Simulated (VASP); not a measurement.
A convergence study with VASP on TbN (space group I4mm): a few settings are varied, all else stays as given below, so the limit is that of these other settings. The cell's lengths are 1 % over those of the tabulated start and one atom is moved, so it is off equilibrium.

```
TbN
1.0
    0.00000     2.48730     2.48730
    2.48730     0.00000     2.48730
    2.48730     2.48730     0.00000
Tb N
1 1
Direct
  0.50000   0.50000   0.50000
  0.98782   0.01218   0.01218
```

These are PBEsol GGA, VASP's PBE PAW potentials (set 64) (plane waves; VASP 6.6.1) values and carry that method's errors. The last row used: LREAL = Auto, 700 eV cut-off, 8×8×8 Γ-centred mesh, Gaussian smearing of 0.050 eV, potentials Tb_3 N.

The 4f electrons are frozen in the core of the lanthanide potential, so 4f levels, which can set the real gap, and their magnetism are missing.

| setting | E (eV/atom) | pressure (GPa) | plane waves |
|---|---|---|---|
| ENCUT = 400, LREAL = .FALSE., PREC = Normal | -8.5787 | -10.32 | 568 |
| ENCUT = 500, LREAL = .FALSE., PREC = Normal | -8.5767 | -8.08 | 817 |
| ENCUT = 600, LREAL = .FALSE., PREC = Normal | -8.5773 | -8.13 | 1036 |
| ENCUT = 700, LREAL = .FALSE., PREC = Normal | … | -8.14 | 1311 |
| ENCUT = 500, LREAL = .FALSE., PREC = Accurate | -8.5767 | -8.08 | 817 |
| ENCUT = 600, LREAL = .FALSE., PREC = Accurate | -8.5773 | -8.14 | 1036 |
| ENCUT = 400, LREAL = Auto, PREC = Normal | -8.5789 | -10.33 | 568 |
| ENCUT = 500, LREAL = Auto, PREC = Normal | -8.5767 | -8.06 | 817 |
| ENCUT = 600, LREAL = Auto, PREC = Normal | -8.5777 | -8.22 | 1036 |
| ENCUT = 700, LREAL = Auto, PREC = Normal | -8.5793 | -8.13 | 1311 |
| ENCUT = 400, LREAL = Auto, PREC = Accurate | -8.5784 | -10.34 | 568 |
| ENCUT = 500, LREAL = Auto, PREC = Accurate | -8.5767 | -8.09 | 817 |
| ENCUT = 600, LREAL = Auto, PREC = Accurate | -8.5775 | -8.14 | 1036 |
| ENCUT = 700, LREAL = Auto, PREC = Accurate | -8.5796 | -8.13 | 1311 |

### Question
Complete the blanks.

### Answer

- ENCUT = 700, LREAL = .FALSE., PREC = Normal, E (eV/atom): -8.5792

Left out are rungs that failed or repeat a setting and relaxations that didn't move; long series are thinned to 24 rows.

The structure comes from a computed database's TbN entry (space group no. 225); how it stands against other phases isn't given here. The cell was not relaxed at this level, it is distorted from the ideal structure.
